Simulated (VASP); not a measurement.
# GaIr (P6/mmm) in VASP: a series of runs

GaIr is run at these levels: PBE; tasks: single point.

Program: VASP 6.6.1. These are calculated values, not measurements. Logs are shortened: lines on timing, memory, paths and dates and some standing lists are left out, and cuts for length are marked.

### Step 1. The cell of the first run

The structure is hexagonal, space group P6/mmm (No. 191). Conventional cell: a = 4.102 Å, b = 4.102 Å, c = 4.952 Å, α = 90.00°, β = 90.00°, γ = 120.00°. Ga (site symmetry 6/mmm) has 2 Ga at 2.48 Å and 12 Ir at 3.43 Å within 3.5 Å. Within 3.1 Å of Ga (site symmetry 6/mmm) lie 6 Ir at 2.37 Å and 2 Ga at 2.48 Å. Ir (site symmetry -6m2) has 3 Ir at 2.37 Å and 3 Ga at 2.37 Å within 3.1 Å.

The cell was generated, and may not be a known phase.

### Step 2. Single point, PBE

File INCAR:

```
PREC = Accurate
ENCUT = 500
EDIFF = 1E-6
ISMEAR = 0
SIGMA = 0.1
LREAL = False
LASPH = True
NELM = 120
ALGO = Normal
ISIF = 2
LWAVE = False
LCHARG = False
GGA = PE
NBANDS = 30
GGA_COMPAT = False
```

File KPOINTS:

```
regular mesh
0
Gamma
  6 6 4
```

File POSCAR:

```
GaIr
1.0
    4.1016541000      0.0000000000      0.0000000000
   -2.0508270500      3.5521366400      0.0000000000
    0.0000000000      0.0000000000      4.9516048200
Ga Ir
2 2
Direct
    0.0000000000      0.0000000000      0.5000000000
    0.0000000000      0.0000000000      0.0000000000
    0.3333333300      0.6666666700      0.0000000000
    0.6666666700      0.3333333300      0.0000000000
```

Potentials or basis: VASP PAW PBE potentials, release 64 (Ga_d, Ir).

Command:

```sh
cat potpaw_PBE.64/Ga_d/POTCAR potpaw_PBE.64/Ir/POTCAR > POTCAR
mpirun -np 1 vasp_std > vasp.out
```

OUTCAR:

```text
PREC = Accurate
   ENCUT = 500
   EDIFF = 1E-6
   ISMEAR = 0
   LREAL = False
   LASPH = True
   NELM = 120
   ISIF = 2
   GGA = PE

 ion  position               nearest neighbor table
   1  0.000  0.000  0.500-   2 2.48   2 2.48
   2  0.000  0.000  0.000-   3 2.37   4 2.37   3 2.37   4 2.37   4 2.37   3 2.37   1 2.48   1 2.48

   3  0.333  0.667  0.000-   4 2.37   2 2.37   4 2.37   2 2.37   2 2.37   4 2.37
   4  0.667  0.333  0.000-   3 2.37   2 2.37   3 2.37   2 2.37   2 2.37   3 2.37

  LATTYP: Found a hexagonal cell.
 ALAT       =     4.1016541000
 C/A-ratio  =     1.2072214524

  Lattice vectors:

 A1 = (   4.1016541000,   0.0000000000,   0.0000000000)
 A2 = (  -2.0508270500,   3.5521366400,   0.0000000000)
 A3 = (   0.0000000000,   0.0000000000,   4.9516048200)

Analysis of symmetry for initial positions (statically):
=====================================================================
 Subroutine PRICEL returns:
 Original cell was already a primitive cell.

 Routine SETGRP: Setting up the symmetry group for a
 hexagonal supercell.

 Subroutine GETGRP returns: Found 24 space group operations
 (whereof 24 operations were pure point group operations)
 out of a pool of 24 trial point group operations.

The static configuration has the point symmetry D_6h.

Analysis of symmetry for dynamics (positions and initial velocities):
=====================================================================
 Subroutine PRICEL returns:
 Original cell was already a primitive cell.

 Routine SETGRP: Setting up the symmetry group for a
 hexagonal supercell.

 Subroutine GETGRP returns: Found 24 space group operations
 (whereof 24 operations were pure point group operations)
 out of a pool of 24 trial point group operations.

The dynamic configuration has the point symmetry D_6h.

 Subroutine INISYM returns: Found 24 space group operations
 (whereof 24 operations are pure point group operations),
 and found     1 'primitive' translations

----------------------------------------------------------------------------------------

                                     Primitive cell

  volume of cell :      72.1431

  direct lattice vectors                    reciprocal lattice vectors
     4.101654100  0.000000000  0.000000000     0.243804079  0.140760351  0.000000000
    -2.050827050  3.552136640  0.000000000     0.000000000  0.281520702  0.000000000
     0.000000000  0.000000000  4.951604820     0.000000000  0.000000000  0.201954727

  length of vectors
     4.101654100  4.101654093  4.951604820     0.281520701  0.281520702  0.201954727

  position of ions in fractional coordinates (direct lattice)
     0.000000000  0.000000000  0.500000000
     0.000000000  0.000000000  0.000000000
     0.333333330  0.666666670  0.000000000
     0.666666670  0.333333330  0.000000000

  ion indices of the primitive-cell ions
   primitive index   ion index
                 1           1
                 2           2
                 3           3
                 4           4

----------------------------------------------------------------------------------------

 KPOINTS: regular mesh

Automatic generation of k-mesh.
 Grid dimensions read from file:
 generate k-points for:    6    6    4

 Generating k-lattice:

  Cartesian coordinates                     Fractional coordinates (reciprocal lattice)
     0.040634013  0.023460058  0.000000000     0.166666667  0.000000000  0.000000000
     0.000000000  0.046920117  0.000000000     0.000000000  0.166666667  0.000000000
     0.000000000  0.000000000  0.050488682     0.000000000  0.000000000  0.250000000

  Length of vectors
     0.046920117  0.046920117  0.050488682

  Shift w.r.t. Gamma in fractional coordinates (k-lattice)
     0.000000000  0.000000000  0.000000000

 Subroutine IBZKPT returns following result:
 ===========================================

 Found     21 irreducible k-points:

 Following reciprocal coordinates:
            Coordinates               Weight
  0.000000  0.000000  0.000000      1.000000
  0.166667  0.000000  0.000000      6.000000
  0.333333 -0.000000  0.000000      6.000000
  0.500000  0.000000  0.000000      3.000000
  0.166667  0.166667  0.000000      6.000000
  0.333333  0.166667  0.000000     12.000000
[... 13 lines left out ...]
  0.333333  0.166667  0.500000     12.000000
  0.333333  0.333333  0.500000      2.000000
   k-points           NKPTS =     21   k-points in BZ     NKDIM =     21   number of bands    NBANDS=     30
   number of dos      NEDOS =    301   number of ions     NIONS =      4
   total plane-waves  NPLWV =  32400
   dimension x,y,z NGX =    30 NGY =   30 NGZ =   36
   dimension x,y,z NGXF=    60 NGYF=   60 NGZF=   72
   ions per type =               2   2
   NGX,Y,Z   is equivalent  to a cutoff of  12.16, 12.16, 12.09 a.u.
   NGXF,Y,Z  is equivalent  to a cutoff of  24.32, 24.32, 24.17 a.u.
 SYSTEM =  unknown system
   PREC   = accura    normal or accurate (medium, high low for compatibility)
   ISTART =      0    job   : 0-new  1-cont  2-samecut
   ICHARG =      2    charge: 1-file 2-atom 10-const
   ISPIN  =      1    spin polarized calculation?
   LNONCOLLINEAR =      F non collinear calculations
   LSORBIT =      F    spin-orbit coupling
   LASPH  =      T    aspherical Exc in radial PAW
   ENCUT  =  500.0 eV  36.75 Ry    6.06 a.u.   7.48  7.48  9.03*2*pi/ulx,y,z
   NELM   =    120;   NELMIN=  2; NELMDL= -5     # of ELM steps
   EDIFF  = 0.1E-05   stopping-criterion for ELM
   LREAL  =      F    real-space projection
   EDIFFG = 0.1E-04   stopping-criterion for IOM
   NSW    =      0    number of steps for IOM
   IBRION =     -1    ionic relax: 0-MD 1-quasi-New 2-CG
   NFREE  =      0    steps in history (QN), initial steepest desc. (CG)
   ISIF   =      2    stress and relaxation
   ISYM   =      2    0-nonsym 1-usesym 2-fastsym
   POTIM  = 0.5000    time-step for ionic-motion
   TEBEG  =    0.0;   TEEND  =   0.0 temperature during run
   PSTRESS=    0.0 pullay stress
   NELECT =      44.0000    total number of electrons
   NUPDOWN=      -1.0000    fix difference up-down
   EMIN   =  10.00;   EMAX   =-10.00  energy-range for DOS
   EFERMI =   0.00;   METHOD = LEGACY
   ISMEAR =     0;   SIGMA  =   0.10  broadening in eV -4-tet -1-fermi 0-gaus
   EFERMI_NEDOS =   21; number of points for ismear=-14 and -15
   IALGO  =     38    algorithm
   IMIX   =      4    mixing-type and parameters
     AMIX     =   0.40;   BMIX     =  1.00
     AMIX_MAG =   1.60;   BMIX_MAG =  1.00
  volume/ion in A,a.u.               =      18.04       121.71
  Fermi-wavevector in a.u.,A,eV,Ry     =   1.388335  2.623572 26.224864  1.927473
  Thomas-Fermi vector in A             =   2.512471
   LORBIT       =      0    0 simple, 1 ext, 2 COOP (PROOUT), +10 PAW based schemes
   GGA     = PE    functional components
   LHFCALC =     F    Hartree Fock is set to
   AEXX    =    0.0000 exact exchange contribution
   IVDW    =     0    specifies the selected vdW correction
   LEPSILON=     F    determine dielectric tensor
   LRPA    =     F    only Hartree local field effects (RPA)
 non-spin polarized calculation
 Gauss-broadening in eV      SIGMA  =   0.10
  energy-cutoff  :      500.00
  volume of cell :       72.14
 maximum number of plane-waves:      1861
 NGX is ok and might be reduce to    30
   NGX = 15   NGY = 15   NGZ = 19

 number of electron      44.0000007 magnetization

 Free energy of the ion-electron system (eV)
  ---------------------------------------------------
  ext. energy  EPLUGINS =         0.00000000
  ---------------------------------------------------
  free energy    TOTEN  =       -19.26961603 eV

  energy without entropy =      -19.26057610  energy(sigma->0) =      -19.26509607

 E-fermi :   6.4641     XC(G=0): -11.3971

 val. band max:        6.4625043955   @ k =   0.5000   0.0000   0.0000
 cond. band min:       6.5639910440   @ k =   0.3333   0.1667   0.5000
 fundamental gap:      0.1014866484
 Fermi energy:         6.4641251476

 k-point     1 :       0.0000    0.0000    0.0000
  band No.  band energies     occupation
      1      -9.3812      2.00000
      2      -9.0359      2.00000
      3      -9.0359      2.00000
      4      -8.9393      2.00000
      5      -8.9393      2.00000
      6      -8.7421      2.00000
[... 22 lines left out ...]
     29      13.9165      0.00000
     30      15.9739      0.00000

 k-point     2 :       0.1667    0.0000    0.0000
  band No.  band energies     occupation
      1      -9.3695      2.00000
      2      -9.0401      2.00000
      3      -9.0371      2.00000
      4      -8.9785      2.00000
      5      -8.9608      2.00000
      6      -8.7431      2.00000
[... 22 lines left out ...]
     29      13.0823      0.00000
     30      15.5171      0.00000

 k-point     3 :       0.3333   -0.0000    0.0000
  band No.  band energies     occupation
      1      -9.3542      2.00000
      2      -9.0796      2.00000
      3      -9.0485      2.00000
      4      -9.0383      2.00000
      5      -9.0017      2.00000
      6      -8.7449      2.00000
[... 22 lines left out ...]
     29      12.4260      0.00000
     30      15.7005      0.00000

 k-point     4 :       0.5000    0.0000    0.0000
  band No.  band energies     occupation
      1      -9.3506      2.00000
      2      -9.1398      2.00000
      3      -9.0527      2.00000
      4      -9.0383      2.00000
      5      -9.0211      2.00000
      6      -8.7457      2.00000
[... 22 lines left out ...]
     29      12.4925      0.00000
     30      14.5563      0.00000

 k-point     5 :       0.1667    0.1667    0.0000
  band No.  band energies     occupation
      1      -9.3574      2.00000
      2      -9.0451      2.00000
      3      -9.0393      2.00000
      4      -9.0387      2.00000
      5      -9.0081      2.00000
      6      -8.7433      2.00000
[... 22 lines left out ...]
     29      12.6675      0.00000
     30      15.2499      0.00000
[... 427 lines left out ...]
     29      13.9177      0.00000
     30      15.3323      0.00000

 k-point    19 :       0.1667    0.1667    0.5000
  band No.  band energies     occupation
      1      -9.0796      2.00000
      2      -9.0351      2.00000
      3      -9.0051      2.00000
      4      -8.9125      2.00000
      5      -8.9035      2.00000
      6      -8.8624      2.00000
[... 22 lines left out ...]
     29      13.7171      0.00000
     30      14.6756      0.00000

 k-point    20 :       0.3333    0.1667    0.5000
  band No.  band energies     occupation
      1      -9.1209      2.00000
      2      -9.0543      2.00000
      3      -9.0502      2.00000
      4      -8.9162      2.00000
      5      -8.9026      2.00000
      6      -8.8613      2.00000
[... 22 lines left out ...]
     29      13.8635      0.00000
     30      16.0425      0.00000

 k-point    21 :       0.3333    0.3333    0.5000
  band No.  band energies     occupation
      1      -9.1123      2.00000
      2      -9.1123      2.00000
      3      -9.0577      2.00000
      4      -8.9094      2.00000
      5      -8.9094      2.00000
      6      -8.8609      2.00000
[... 22 lines left out ...]
     29      15.5310      0.00000
     30      15.5310      0.00000

------------------------ aborting loop because EDIFF is reached ----------------------------------------

  FORCE on cell =-STRESS in cart. coord.  units (eV):
  Direction    XX          YY          ZZ          XY          YZ          ZX
  --------------------------------------------------------------------------------------
  -------------------------------------------------------------------------------------
  Total       26.6891786     26.6891784      4.8305062      0.0000000     -0.0000000      0.0000000
  in kB      592.7220948    592.7220921    107.2774766      0.0000000     -0.0000000      0.0000000
  external PRESSURE =     430.9072211 kB  Pullay stress =       0.0000000 kB

 VOLUME and BASIS-vectors are now :
 -----------------------------------------------------------------------------
  energy-cutoff  :      500.00
  volume of cell :       72.14
      direct lattice vectors                 reciprocal lattice vectors
     4.101654100  0.000000000  0.000000000     0.243804079  0.140760351  0.000000000
    -2.050827050  3.552136640  0.000000000     0.000000000  0.281520702  0.000000000
     0.000000000  0.000000000  4.951604820     0.000000000  0.000000000  0.201954727

 POSITION                                       TOTAL-FORCE (eV/Angst)
 -----------------------------------------------------------------------------------
      0.00000      0.00000      2.47580         0.000000      0.000000      0.000000
      0.00000      0.00000      0.00000         0.000000      0.000000      0.000000
     -0.00000      2.36809      0.00000         0.000000     -0.000000      0.000000
      2.05083      1.18405      0.00000        -0.000000      0.000000      0.000000
 -----------------------------------------------------------------------------------
    total drift:                               -0.000000      0.000000     -0.000000

  FREE ENERGIE OF THE ION-ELECTRON SYSTEM (eV)
  ---------------------------------------------------
  free  energy   TOTEN  =       -19.2696160304 eV

  energy  without entropy=      -19.2605761045  energy(sigma->0) =      -19.26509607
```

Wall time 42 s (1 thread of Intel Xeon 8481C, shared host); peak memory 0.2 GiB.

What came out:

```yaml
Free_energy: -19.2696 eV
Pressure: 43.1 GPa
Band_gap_on_the_k_mesh: zero (bands 22 and 23 overlap by 0.73 eV)
```

Caveat: the stress differs along the axes, from 11 to 59 GPa; spin-orbit coupling is left out, which moves the levels of the heavy elements.

### Step 3. Single point, PBE

This run uses another cell than the first one, of 22.92 Å³/atom.

File INCAR:

```
SYSTEM = GaIr
  ALGO = Normal
  EDIFF = 1E-6
  ENCUT = 500
  GGA = PE
  GGA_COMPAT = .False.
  ISIF = 2
  ISMEAR = 0
  LASPH = .True.
  LCHARG = .False.
  LREAL = .False.
  LWAVE = .False.
  NBANDS = 30
  NELM = 120
  PREC = Accurate
  SIGMA = 0.1
```

File KPOINTS:

```
k-points
0
Gamma
  6 6 4
  0 0 0
```

File POSCAR:

```
GaIr
1.0
    4.4281592354      0.0000000000      0.0000000000
   -2.2140796177      3.8348983899      0.0000000000
    0.0000000000      0.0000000000      5.3979522615
Ga Ir
2 2
Direct
    0.0000000000      0.0000000000      0.5000000000
    0.0000000000      0.0000000000      0.0000000000
    0.3333333333      0.6666666667      0.0000000000
    0.6666666667      0.3333333333      0.0000000000
```

Potentials or basis: VASP PAW PBE potentials, release 64 (Ga_d, Ir).

Command:

```sh
cat potpaw_PBE.64/Ga_d/POTCAR potpaw_PBE.64/Ir/POTCAR > POTCAR
mpirun -np 1 vasp_std > vasp.out
```

Wall time 43 s (1 thread of Intel Xeon 8481C, shared host); peak memory 0.22 GiB.

Results (log left out):

```yaml
Free_energy: -21.3259 eV
Pressure: 0.2 GPa
Band_gap_on_the_k_mesh: zero (bands 22 and 23 overlap by 0.35 eV)
```

Stress tensor (GPa, compression positive):
```
0.19 0.00 0.00
0.00 0.19 0.00
0.00 0.00 0.10
```

Levels at points of the mesh, in eV from the Fermi level:
| k point | band 19 | band 20 | band 21 | band 22 | band 23 | band 24 | band 25 | band 26 |
| --- | --- | --- | --- | --- | --- | --- | --- | --- |
| (0.00, 0.00, 0.00) | -2.52 | -0.92 | -0.57 | -0.57 | -0.32 | 2.30 | 3.48 | 3.48 |
| (0.50, 0.00, 0.00) | -1.37 | -0.78 | -0.29 | -0.29 | 0.04 | 0.47 | 0.77 | 2.91 |
| (0.00, 0.00, 0.50) | -2.50 | -0.71 | -0.71 | -0.22 | 1.90 | 3.15 | 3.79 | 3.79 |
| (0.50, 0.00, 0.50) | -1.57 | -0.92 | -0.28 | 0.03 | 0.26 | 0.50 | 0.51 | 3.16 |

Caveat: spin-orbit coupling is left out, which moves the levels of the heavy elements.

The gap in the log of VASP goes by the Fermi energy; the results here count the filled bands.